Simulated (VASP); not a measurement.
Input for VASP

KPOINTS:
```
Automatic mesh
0
Gamma
2 2 2
0 0 0
```

POSCAR:
```
PbI2
1
    2.3256000000    -4.0280580000     0.0000000000
    2.3256000000     4.0280580000     0.0000000000
    0.0000000000     0.0000000000     7.1196000000
Pb I
1 2
Direct
  0.0000000000   0.0000000000   0.0000000000
  0.3333330000   0.6666670000   0.2680000000
  0.6666670000   0.3333330000   0.7320000000
```

INCAR:
```
SYSTEM = PbI2
PREC = Accurate
ENCUT = 400
EDIFF = 1E-6
NELM = 25
ALGO = VeryFast
LREAL = .FALSE.
LASPH = .TRUE.
ISMEAR = 0
SIGMA = 0.05
GGA = PE
LMAXMIX = 4
LWAVE = .FALSE.
LCHARG = .FALSE.
ISIF = 2
HFSCREEN = 0.2
AEXX = 0.25
LHFCALC = .TRUE.
PRECFOCK = Fast
ISYM = 3
```

POTCAR, in this order: Pb_d I (PBE.64 set). Program: vasp_std.

The run wrote:

File standard output:
```
 POSCAR found type information on POSCAR PbI
 POSCAR found :  2 types and       3 ions
 Reading from existing POTCAR
 Reading from existing POTCAR
 LDA part: xc-table for (Slater+PW92), standard interpolation
 POSCAR, INCAR and KPOINTS ok, starting setup
 WAVECAR not read
 entering main loop
       N       E                     dE             d eps       ncg     rms          rms(c)
RMM:   1    -0.467488626363E+04   -0.46749E+04   -0.93850E+03    72   0.102E+03
RMM:   2    -0.487206430058E+04   -0.19718E+03   -0.31460E+03    72   0.312E+02
RMM:   3    -0.484342944163E+04    0.28635E+02   -0.56501E+02    72   0.186E+02
RMM:   4    -0.485597107695E+04   -0.12542E+02   -0.16139E+02    72   0.114E+02
RMM:   5    -0.486041591552E+04   -0.44448E+01   -0.10564E+02    72   0.910E+01
RMM:   6    -0.486035716306E+04    0.58752E-01   -0.78708E+01    72   0.795E+01
RMM:   7    -0.486029367134E+04    0.63492E-01   -0.71136E+01    72   0.711E+01
RMM:   8    -0.486022394751E+04    0.69724E-01   -0.66674E+01    72   0.669E+01
RMM:   9    -0.485706101198E+04    0.31629E+01   -0.34547E+01   219   0.642E+01
RMM:  10    -0.485720410735E+04   -0.14310E+00   -0.21389E+00   222   0.876E+00
RMM:  11    -0.485692639937E+04    0.27771E+00   -0.18106E+00   235   0.536E+00
RMM:  12    -0.485692099351E+04    0.54059E-02   -0.16411E+00   230   0.464E+00    0.242E+01
RMM:  13     0.938761095621E+02    0.49508E+04   -0.60743E+01   288   0.736E+01    0.127E+01
RMM:  14     0.907329190857E+02   -0.31432E+01   -0.32189E+00   259   0.123E+01    0.763E+00
RMM:  15     0.912960119839E+02    0.56309E+00   -0.14953E+00   231   0.778E+00    0.414E+00
RMM:  16     0.914598990629E+02    0.16389E+00   -0.13099E+00   237   0.522E+00    0.234E+00
RMM:  17     0.915883453916E+02    0.12845E+00   -0.13152E+00   234   0.485E+00    0.125E+00
RMM:  18     0.916251601239E+02    0.36815E-01   -0.13051E+00   237   0.467E+00    0.709E-01
RMM:  19     0.916627352023E+02    0.37575E-01   -0.13183E+00   239   0.483E+00    0.440E-01
RMM:  20     0.916491532158E+02   -0.13582E-01   -0.12951E+00   247   0.491E+00    0.267E-01
RMM:  21     0.916753500035E+02    0.26197E-01   -0.13279E+00   250   0.496E+00    0.206E-01
RMM:  22     0.916535556306E+02   -0.21794E-01   -0.12863E+00   247   0.488E+00    0.125E-01
RMM:  23     0.916785677816E+02    0.25012E-01   -0.13268E+00   250   0.492E+00    0.120E-01
RMM:  24     0.916576902306E+02   -0.20878E-01   -0.12948E+00   253   0.492E+00    0.779E-02
RMM:  25     0.916761670414E+02    0.18477E-01   -0.13138E+00   251   0.491E+00

 -----------------------------------------------------------------------------
|                                                                             |
|           W    W    AA    RRRRR   N    N  II  N    N   GGGG   !!!           |
|           W    W   A  A   R    R  NN   N  II  NN   N  G    G  !!!           |
|           W    W  A    A  R    R  N N  N  II  N N  N  G       !!!           |
|           W WW W  AAAAAA  RRRRR   N  N N  II  N  N N  G  GGG   !            |
|           WW  WW  A    A  R   R   N   NN  II  N   NN  G    G                |
|           W    W  A    A  R    R  N    N  II  N    N   GGGG   !!!           |
|                                                                             |
|     The electronic self-consistency was not achieved in the given           |
|     number of steps (NELM). The forces and other quantities evaluated       |
|     might not be reliable so examine the results carefully. If you find     |
|     spurious results, we suggest increasing NELM, if you were close to      |
|     convergence or switching to a different ALGO or adjusting the           |
|     density mixing parameters otherwise.                                    |
|                                                                             |
 -----------------------------------------------------------------------------

   1 F= 0.91676167E+02 E0= 0.91676167E+02  d E =-.821223E-12
```

File OUTCAR:
```
------------------------ aborting loop EDIFF was not reached (unconverged)  ----------------------------
  FORCE on cell =-STRESS in cart. coord.  units (eV):
  Direction    XX          YY          ZZ          XY          YZ          ZX
  --------------------------------------------------------------------------------------
  Total     -101.5990420   -101.5990744   -103.2420215      0.0000000      0.0000000      0.0000000
  in kB    -1220.3484991  -1220.3488880  -1240.0830112      0.0000000      0.0000000      0.0000000
  external PRESSURE =   -1226.9267994 kB  Pullay stress =       0.0000000 kB
  volume of cell :      133.39
      direct lattice vectors                 reciprocal lattice vectors
     2.325600000 -4.028058000  0.000000000     0.214998280 -0.124129295  0.000000000
     2.325600000  4.028058000  0.000000000     0.214998280  0.124129295  0.000000000
     0.000000000  0.000000000  7.119600000     0.000000000  0.000000000  0.140457329
  FREE ENERGIE OF THE ION-ELECTRON SYSTEM (eV)
  ---------------------------------------------------
  free  energy   TOTEN  =        91.6761670414 eV

  energy  without entropy=       91.6761670414  energy(sigma->0) =       91.67616704

  exchange ACFDT corr.  =        -0.00000000  see jH, gK, PRB 81, 115126
```
(Selected blocks of OUTCAR.)

### Question
Read input and log: which fault does this run have?
A. molecular dynamics (IBRION = 0) was asked for without POTIM
B. a hybrid functional was run with ALGO = VeryFast
C. IBRION is misspelt, so VASP ignores the line and takes its default
D. the tetrahedron method needs a mesh, and KPOINTS holds a single point

### Answer
B, a hybrid functional was run with ALGO = VeryFast. Convergence was not reached. Against the sound run, the energy per atom (σ→0) rises by 33.964 eV/atom; the pressure drops by 122.54 GPa.

To mend it, set ALGO = Normal.

The mended run (HSE06 screened hybrid, plane waves, VASP's PBE PAW potentials (set 64)) converges, and its OSZICAR ends with
```
   1 F= -.10217029E+02 E0= -.10217029E+02  d E =-.421762E-15
```

The compound is PbI2 in the 1T layered structure. The cell was not relaxed at this level.
